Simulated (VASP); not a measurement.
# BaTiO3 with rev-vdW-DF2: from relaxation to properties, part 2 of 5

Wanted: the relaxed cell of BaTiO3 and its properties. The start is a cell from a database of measured crystal structures.

VASP 6.6.1; rev-vdW-DF2; plane waves and PAW (Ba_sv, Ti_sv, O).

So far, gap on the k-mesh (eV): step 2 (full relaxation (rev-vdW-DF2)) 2.30. The relaxed cell has a = 5.696, c = 7.003 Å (conventional setting).

**3. Second relaxation**

The basis stayed that of the start cell while the cell moved. A rerun from the cell reached resets it; the error of the finite cutoff stays.

Input file INCAR:

```
SYSTEM = BaTiO3
PREC = Accurate
ENCUT = 520
EDIFF = 1E-06
NELM = 100
ISMEAR = 0
SIGMA = 0.05
LREAL = .FALSE.
ALGO = Normal
GGA = MK
AGGAC = 0
LUSE_VDW = .TRUE.
PARAM1 = 0.1234
PARAM2 = 0.711357
ZAB_VDW = -1.8867
LASPH = .TRUE.
NBANDS = 26
LORBIT = 11
LWAVE = .FALSE.
LCHARG = .FALSE.
KPAR = 4
IBRION = 2
NSW = 60
ISIF = 3
EDIFFG = -0.01
```

Input file POSCAR:

```
BaTiO3
1.0
    2.8479097729      1.6442414740      2.3343957981
   -2.8479097729      1.6442414740      2.3343957981
    0.0000000000     -3.2884829480      2.3343957981
Ba Ti O
1 1 3
Direct
    0.9978552474      0.9978552474      0.9978552474
    0.4851107147      0.4851107147      0.4851107147
    0.5094344501      0.5094344501      0.0173651377
    0.0173651377      0.5094344501      0.5094344501
    0.5094344501      0.0173651377      0.5094344501
```

Input file KPOINTS:

```
Automatic mesh
0
Gamma
6 6 6
0 0 0
```

The projector-augmented-wave data sets are Ba_sv, Ti_sv and O (PBE family, release 64).

Command:

```bash
$ mpirun -np 4 vasp_std
```

The log of the run:

```text
[banner, memory and clock lines left out]
running    4 mpi-ranks, on    1 nodes
 distrk:  each k-point on    1 cores,    4 groups
 distr:  one band on    1 cores,    1 groups

 POSCAR found type information on POSCAR BaTiO
 POSCAR found :  3 types and       5 ions
 [... a notice as in an earlier step ...]

 [... a notice as in an earlier step ...]

 LDA part: xc-table for (Slater+PW92), standard interpolation
 POSCAR, INCAR and KPOINTS ok, starting setup
 FFT: planning ... GRIDC
 FFT: planning ... GRID_SOFT
 FFT: planning ... GRID
 WAVECAR not read
 entering main loop
       N       E                     dE             d eps       ncg     rms          rms(c)
DAV:   1     0.457088666740E+03    0.45709E+03   -0.21207E+04  1664   0.166E+03
DAV:   2     0.155880478443E+01   -0.45553E+03   -0.44097E+03  2104   0.454E+02
DAV:   3    -0.409144255195E+02   -0.42473E+02   -0.42259E+02  2278   0.139E+02
DAV:   4    -0.429202124335E+02   -0.20058E+01   -0.20030E+01  2510   0.260E+01
DAV:   5    -0.429863094214E+02   -0.66097E-01   -0.66090E-01  2314   0.349E+00    0.234E+01
DAV:   6    -0.325029803838E+02    0.10483E+02   -0.67188E+01  2588   0.728E+01    0.103E+01
DAV:   7    -0.324293261664E+02    0.73654E-01   -0.12789E+01  2272   0.267E+01    0.697E+00
DAV:   8    -0.322289185272E+02    0.20041E+00   -0.79162E-01  2174   0.813E+00    0.349E+00
DAV:   9    -0.322500487217E+02   -0.21130E-01   -0.35443E-01  2544   0.534E+00    0.147E+00
DAV:  10    -0.322316027532E+02    0.18446E-01   -0.14180E-01  2206   0.410E+00    0.552E-01
DAV:  11    -0.322284588403E+02    0.31439E-02   -0.18730E-02  2026   0.844E-01    0.147E-01
DAV:  12    -0.322286312836E+02   -0.17244E-03   -0.28231E-03  2334   0.517E-01    0.135E-01
DAV:  13    -0.322283767187E+02    0.25456E-03   -0.73222E-04  2096   0.302E-01    0.240E-02
DAV:  14    -0.322283781780E+02   -0.14593E-05   -0.44436E-05  2584   0.527E-02    0.668E-03
DAV:  15    -0.322283790238E+02   -0.84573E-06   -0.64159E-06  2014   0.257E-02
   1 F= -.32228379E+02 E0= -.32228379E+02  d E =-.322284E+02
 curvature:   0.00 expect dE= 0.000E+00 dE for cont linesearch  0.000E+00
 trial: gam= 0.00000 g(F)=  0.546E-05 g(S)=  0.203E-04 ort = 0.000E+00 (trialstep = 0.100E+01)
 search vector abs. value=  0.257E-04
 reached required accuracy - stopping structural energy minimisation
```

Wall time 40 s (4 MPI ranks of Intel Xeon Platinum 8488C (Sapphire Rapids), shared host); peak memory 1.5 GiB; 2.4 min of CPU time.

From OUTCAR (step 3):

```text
  LATTYP: Found a trigonal (rhomboedric) cell.
 ALAT       =     4.0328059514
 COS(alpha) =     0.0026035989

The static configuration has the point symmetry C_3v.

 Found     32 irreducible k-points:

   ENCUT  =  520.0 eV  38.22 Ry    6.18 a.u.   7.50  7.50  7.50*2*pi/ulx,y,z

   NELECT =      40.0000    total number of electrons

 E-fermi :   3.7413

 k-point     1 :       0.0000    0.0000    0.0000
  band No.  band energies     occupation
    ...
     16       2.1920      2.00000
     17       2.4276      2.00000
     18       2.9314      2.00000
     19       3.0580      2.00000
     20       3.0580      2.00000
     21       5.7615      0.00000
     22       5.7615      0.00000
     23       5.8965      0.00000
     24       7.7680      0.00000
     25       7.7680      0.00000
    ...

 k-point     2 :       0.1667   -0.0000   -0.0000
  band No.  band energies     occupation
    ...
     16       1.9423      2.00000
     17       2.2467      2.00000
     18       2.5362      2.00000
     19       2.9422      2.00000
     20       2.9628      2.00000
     21       5.8056      0.00000
     22       6.1127      0.00000
     23       6.1485      0.00000
     24       7.7649      0.00000
     25       8.3700      0.00000
    ...

Total vdW correction in eV:      6.2401862

  Total       -0.0316738     -0.0316738     -0.0097570      0.0000000      0.0000000      0.0000000
  in kB       -0.7737377     -0.7737377     -0.2383469      0.0000000      0.0000000      0.0000000
  external PRESSURE =      -0.5952741 kB  Pullay stress =       0.0000000 kB

 POSITION                                       TOTAL-FORCE (eV/Angst)
 -----------------------------------------------------------------------------------
      0.00000      0.00000      6.98817         0.000000     -0.000000      0.003192
      0.00000      0.00000      3.39732         0.000000      0.000000     -0.007925
      0.00000      1.61816      2.41898         0.000000     -0.003303      0.001578
     -1.40137     -0.80908      2.41898         0.002861      0.001652      0.001578
      1.40137     -0.80908      2.41898        -0.002861      0.001652      0.001578
 -----------------------------------------------------------------------------------
    total drift:                               -0.000000     -0.000000     -0.000338

  FREE ENERGIE OF THE ION-ELECTRON SYSTEM (eV)
  ---------------------------------------------------
  free  energy   TOTEN  =       -32.2283790238 eV

  energy  without entropy=      -32.2283790238  energy(sigma->0) =      -32.22837902

Total vdW correction in eV:      6.2402359

 total charge
# of ion       s       p       d       tot
------------------------------------------
    1        2.009   5.642   0.315   7.966
    2        2.216   6.266   1.770  10.251
    3        1.559   3.460   0.000   5.018
    4        1.559   3.460   0.000   5.018
    5        1.559   3.460   0.000   5.018
--------------------------------------------------
tot          8.900  22.287   2.085  33.272

[... 5 parts as in an earlier step ...]

[... 7 further parts left out ...]
```

CONTCAR:

```
BaTiO3
   1.00000000000000
     2.8479097729000000    1.6442414740000000    2.3343957981000001
    -2.8479097729000000    1.6442414740000000    2.3343957981000001
     0.0000000000000000   -3.2884829480000000    2.3343957981000001
  Ba              Ti              O
     1     1     3
Direct
     0.9978552473999969    0.9978552473999969    0.9978552473999969
     0.4851107146999993    0.4851107146999993    0.4851107146999993
     0.5094344501000023    0.5094344501000023    0.0173651376999970
     0.0173651376999970    0.5094344501000023    0.5094344501000023
     0.5094344501000023    0.0173651376999970    0.5094344501000023
```

Little changed from the start: no atom moved by 0.005 Å and no cell edge by 0.1 %.

Numbers from this step:

```
Fermi energy                    : 3.741 eV
pressure                        : -0.05953 GPa
SCF cycles over all ionic steps : 15
least direct gap on the k-mesh  : 2.704 eV
```

It ends with a largest force of 0.008 eV/Å and a pressure of -0.06 GPa. The volume moved by under 0.01 %: the run met its threshold at the first step.

**4. Density, ELF and potential (rev-vdW-DF2)**

A single point on the relaxed cell gives a clean self-consistent state, with density, ELF and potential written out.

INCAR: that of step 3 with these lines changed.

```diff
@@ -19,7 +19,5 @@
 LWAVE = .FALSE.
-LCHARG = .FALSE.
-KPAR = 4
-IBRION = 2
-NSW = 60
-ISIF = 3
-EDIFFG = -0.01
+LCHARG = .TRUE.
+ISIF = 2
+LELF = .TRUE.
+LVHAR = .TRUE.
```

POSCAR is that of step 3.

KPOINTS is that of step 3.

Command:

```bash
$ mpirun -np 4 vasp_std
```

The log of the run:

```text
[banner, memory and clock lines left out]
running    4 mpi-ranks, on    1 nodes
 distrk:  each k-point on    4 cores,    1 groups
 distr:  one band on    1 cores,    4 groups

 POSCAR found type information on POSCAR BaTiO
 POSCAR found :  3 types and       5 ions
 [... a notice as in an earlier step ...]

 [... a notice as in an earlier step ...]

 LDA part: xc-table for (Slater+PW92), standard interpolation
|                                                                             |
|           W    W    AA    RRRRR   N    N  II  N    N   GGGG   !!!           |
|           W    W   A  A   R    R  NN   N  II  NN   N  G    G  !!!           |
|           W    W  A    A  R    R  N N  N  II  N N  N  G       !!!           |
|           W WW W  AAAAAA  RRRRR   N  N N  II  N  N N  G  GGG   !            |
|           WW  WW  A    A  R   R   N   NN  II  N   NN  G    G                |
|           W    W  A    A  R    R  N    N  II  N    N   GGGG   !!!           |
|                                                                             |
|     The number of bands has been changed from the values supplied in        |
|     The orbitals not found in the WAVECAR file will be initialized with     |
|     random numbers, which is usually adequate. For correlated               |
|     calculations, however, you should redo the groundstate calculation.     |
|     I found NBANDS = 26. Now, NBANDS = 28.                                  |
|                                                                             |

 POSCAR, INCAR and KPOINTS ok, starting setup
 FFT: planning ... GRIDC
 FFT: planning ... GRID_SOFT
 FFT: planning ... GRID
 WAVECAR not read
 entering main loop
       N       E                     dE             d eps       ncg     rms          rms(c)
DAV:   1     0.442471523621E+03    0.44247E+03   -0.20758E+04  1792   0.154E+03
DAV:   2     0.303702300339E+01   -0.43943E+03   -0.41921E+03  2096   0.426E+02
DAV:   3    -0.408621551125E+02   -0.43899E+02   -0.43464E+02  2496   0.134E+02
DAV:   4    -0.429256234017E+02   -0.20635E+01   -0.20593E+01  2724   0.247E+01
DAV:   5    -0.429861002818E+02   -0.60477E-01   -0.60468E-01  2428   0.320E+00    0.233E+01
DAV:   6    -0.325255295339E+02    0.10461E+02   -0.57388E+01  2680   0.676E+01    0.103E+01
DAV:   7    -0.324478209158E+02    0.77709E-01   -0.11848E+01  2460   0.257E+01    0.717E+00
DAV:   8    -0.322427053451E+02    0.20512E+00   -0.62018E-01  2208   0.711E+00    0.387E+00
DAV:   9    -0.322632465485E+02   -0.20541E-01   -0.44463E-01  2624   0.608E+00    0.176E+00
DAV:  10    -0.322331810010E+02    0.30066E-01   -0.19575E-01  2116   0.440E+00    0.606E-01
DAV:  11    -0.322284884135E+02    0.46926E-02   -0.22776E-02  2164   0.906E-01    0.180E-01
DAV:  12    -0.322286651698E+02   -0.17676E-03   -0.30128E-03  2404   0.513E-01    0.139E-01
DAV:  13    -0.322283718685E+02    0.29330E-03   -0.10386E-03  2324   0.329E-01    0.172E-02
DAV:  14    -0.322283786845E+02   -0.68160E-05   -0.44140E-05  2524   0.459E-02    0.823E-03
DAV:  15    -0.322283794837E+02   -0.79915E-06   -0.10339E-05  2136   0.262E-02    0.794E-03
DAV:  16    -0.322283783213E+02    0.11624E-05   -0.34141E-06  1512   0.199E-02    0.107E-03
DAV:  17    -0.322283783737E+02   -0.52407E-07   -0.36293E-07  1168   0.376E-03
   1 F= -.32228378E+02 E0= -.32228378E+02  d E =-.330154E-16
```

The job ended after 27 s (4 MPI ranks; peak memory 0.93 GiB; 96 s of CPU time).

OUTCAR, selected parts (step 4):

```text
The static configuration has the point symmetry C_3v.

 Found     32 irreducible k-points:

   k-points           NKPTS =     32   k-points in BZ     NKDIM =     32   number of bands    NBANDS=     28

   NELECT =      40.0000    total number of electrons

 E-fermi :   3.7333

 k-point     1 :       0.0000    0.0000    0.0000
  band No.  band energies     occupation
    ...
     16       2.1918      2.00000
     17       2.4275      2.00000
     18       2.9310      2.00000
     19       3.0577      2.00000
     20       3.0577      2.00000
     21       5.7600      0.00000
     22       5.7600      0.00000
     23       5.8951      0.00000
     24       7.7661      0.00000
     25       7.7661      0.00000
    ...

 k-point     2 :       0.1667   -0.0000   -0.0000
  band No.  band energies     occupation
    ...
     16       1.9420      2.00000
     17       2.2466      2.00000
     18       2.5359      2.00000
     19       2.9419      2.00000
     20       2.9624      2.00000
     21       5.8041      0.00000
     22       6.1112      0.00000
     23       6.1470      0.00000
     24       7.7631      0.00000
     25       8.3682      0.00000
    ...

Total vdW correction in eV:      6.2402482

  Total       -0.0099666     -0.0099666      0.0125817      0.0000000      0.0000000      0.0000000
  in kB       -0.2434664     -0.2434664      0.3073483      0.0000000      0.0000000      0.0000000
  external PRESSURE =      -0.0598615 kB  Pullay stress =       0.0000000 kB

 POSITION                                       TOTAL-FORCE (eV/Angst)
 -----------------------------------------------------------------------------------
      0.00000      0.00000      6.98817        -0.000000     -0.000000      0.003208
      0.00000      0.00000      3.39732        -0.000000      0.000000     -0.009791
      0.00000      1.61816      2.41898        -0.000000     -0.004349      0.002194
     -1.40137     -0.80908      2.41898         0.003766      0.002174      0.002194
      1.40137     -0.80908      2.41898        -0.003766      0.002174      0.002194
 -----------------------------------------------------------------------------------
    total drift:                               -0.000000     -0.000000     -0.000125

  FREE ENERGIE OF THE ION-ELECTRON SYSTEM (eV)
  ---------------------------------------------------
  free  energy   TOTEN  =       -32.2283783737 eV

  energy  without entropy=      -32.2283783737  energy(sigma->0) =      -32.22837837

Total vdW correction in eV:      6.2402466

 total charge
# of ion       s       p       d       tot
------------------------------------------
    1        2.009   5.642   0.315   7.966
    2        2.215   6.266   1.770  10.252
    3        1.559   3.460   0.000   5.018
    4        1.559   3.460   0.000   5.018
    5        1.559   3.460   0.000   5.018
--------------------------------------------------
tot          8.900  22.286   2.086  33.272

[... 7 parts as in an earlier step ...]

[... 5 further parts left out ...]
```

This step gave:

- SCF cycles: 17
- bands: 28
- Fermi energy: 3.733 eV
- pressure: -0.005986 GPa
- gap on the k-mesh: 2.296 eV
- least direct gap on the k-mesh: 2.702 eV

Valence electrons inside each PAW sphere by angular momentum. Sphere charges, by row:

```tsv
atom	s (e)	p (e)	d (e)	tot (e)
Ba1	2.009	5.642	0.315	7.966
Ti2	2.215	6.266	1.77	10.25
O3	1.559	3.46	0	5.018
O4	1.559	3.46	0	5.018
O5	1.559	3.46	0	5.018
```

ELF in the ac plane of the conventional cell at fractional y = 0.000, with atoms of Ba and Ti and O within 0.2 Å of it. It is the smooth field of the valence electrons, not physical close to the nuclei.

Ten even steps from '_' (0.01) to '@' (0.95), each cell a mean:
```
**%%@@++..==%%%%##%%**..::%%%%##
%%@@%%--__::++##%%##==__..**%%%%
%%##==..____..--==::..____::**##
::......::..________..::::....::
____::++**==..______--++++--..__
__..==**##++::____..==**##++::__
____--**##++::____..--**##++..__
--::..--==--..______::====::..::
%%++........__________......--##
@@##::......__________......==@@
%%++::--==--..______::====::--##
--::::**##++::____..==**##==..::
__..==####++::____..==####**::__
__..--****==..______::++**++::__
____..::--..________..::--..____
++==..______..----::..____..::++
@@%%**::__::++####**==..__==##%%
%%%%%%==..==%%%%##%%**::::##@@%%
++##@@++..++%%**++%%##::--%%%%**
```
Columns run along a (5.7 Å), rows up along c (7.0 Å), edges of the conventional cell, whose origin can differ from the input's. Atoms in or near the plane, at fractional coordinates: Ba at (0.00, 0.00), Ti at (0.00, 0.49), O at (0.50, 0.01).

Valence density in the ac plane of the conventional cell at fractional y = 0.000, with atoms of Ba and Ti and O within 0.2 Å of it. It is the smooth field of the valence electrons, not physical close to the nuclei.

Ten steps, logarithmic in the rise over the least value, from '_' (0 e/Å³) to '@' (13 e/Å³), each cell a mean:
```
--++==::..::==####**--....==++==
++==--::__..::====--::__..--==++
==--::..____....::..______..----
............__________..........
____..::::::..____....::::....__
__..::----::....__..::----::..__
....::----::..____..::----::....
++--::::::....______..::::::--==
%%##--....____________....::++%%
@@%%==::..____________....--**@@
%%##==::::..________..::::--++%%
++==------::..____..::--------++
::::::----::..____..::------::::
__....::::::..______..::::::..__
____........__________........__
::::..______....::..______....::
====--..__..::====--::____::--==
++++==::..::==####**--....--==++
::====--..::++%%%%##==..::==++==
```
Columns run along a (5.7 Å), rows up along c (7.0 Å), edges of the conventional cell, whose origin can differ from the input's. Atoms in or near the plane, at fractional coordinates: Ba at (0.00, 0.00), Ti at (0.00, 0.49), O at (0.50, 0.01).

Electrostatic potential energy in the ac plane of the conventional cell at fractional y = 0.000, with atoms of Ba and Ti and O within 0.2 Å of it. With pseudopotentials it is smooth inside the atoms' cores, unlike the true potential.

Ten even steps from '_' (-50 eV) to '@' (4 eV), each cell a mean:
```
==++**%%@@@@%%::..++@@@@%%##**==
++**##%%@@@@@@%%%%@@@@@@@@%%##**
####%%@@@@@@@@@@@@@@@@@@@@%%%%##
%%@@@@@@@@@@@@@@@@@@@@@@@@@@@@%%
@@@@@@@@@@@@@@@@@@@@@@@@@@@@@@@@
@@@@@@@@@@@@@@@@@@@@@@@@@@@@@@@@
%%%%@@@@@@@@@@@@@@@@@@@@@@@@@@%%
--++%%@@@@@@@@@@@@@@@@@@@@@@##==
__..**@@@@@@@@@@@@@@@@@@@@##--__
____==%%@@@@@@@@@@@@@@@@@@##..__
__..++@@@@@@@@@@@@@@@@@@@@##::__
--++%%@@@@@@@@@@@@@@@@@@@@%%**--
%%%%@@@@@@@@@@@@@@@@@@@@@@@@@@%%
@@@@@@@@@@@@@@@@@@@@@@@@@@@@@@@@
@@@@@@@@@@@@@@@@@@@@@@@@@@@@@@@@
%%%%@@@@@@@@@@@@@@@@@@@@@@@@%%%%
**##%%@@@@@@@@%%%%@@@@@@@@%%####
++**##%%@@@@%%--..++@@@@@@##**++
--++**%%@@@@**____::@@@@%%##++==
```
Columns run along a (5.7 Å; values clipped at the 3rd and 97th percentile), rows up along c (7.0 Å), edges of the conventional cell, whose origin can differ from the input's. Atoms in or near the plane, at fractional coordinates: Ba at (0.00, 0.00), Ti at (0.00, 0.49), O at (0.50, 0.01).

In this run the pressure is -0.01 GPa, small enough to go on.

[end of part 2 of 5]

[Lines on the potential files, build, host, timing and source positions are cut from VASP's logs without a mark.]

[Logs are printed without paths, hosts, clocks, repeated set-up lines and the standing remarks that a program may print on its own settings, such as how far it seeks lower states.]

[Hosts, paths, dates, database ids (printed as entryN), source tags and the programs' standing remarks are cut or masked in the printed files.]

[A measured line is paired with the nearest computed mode of its activity, which favours agreement.]

[In band tables of VASP the shares of atoms and orbitals are scaled to a sum of 1 inside the atoms' spheres.]
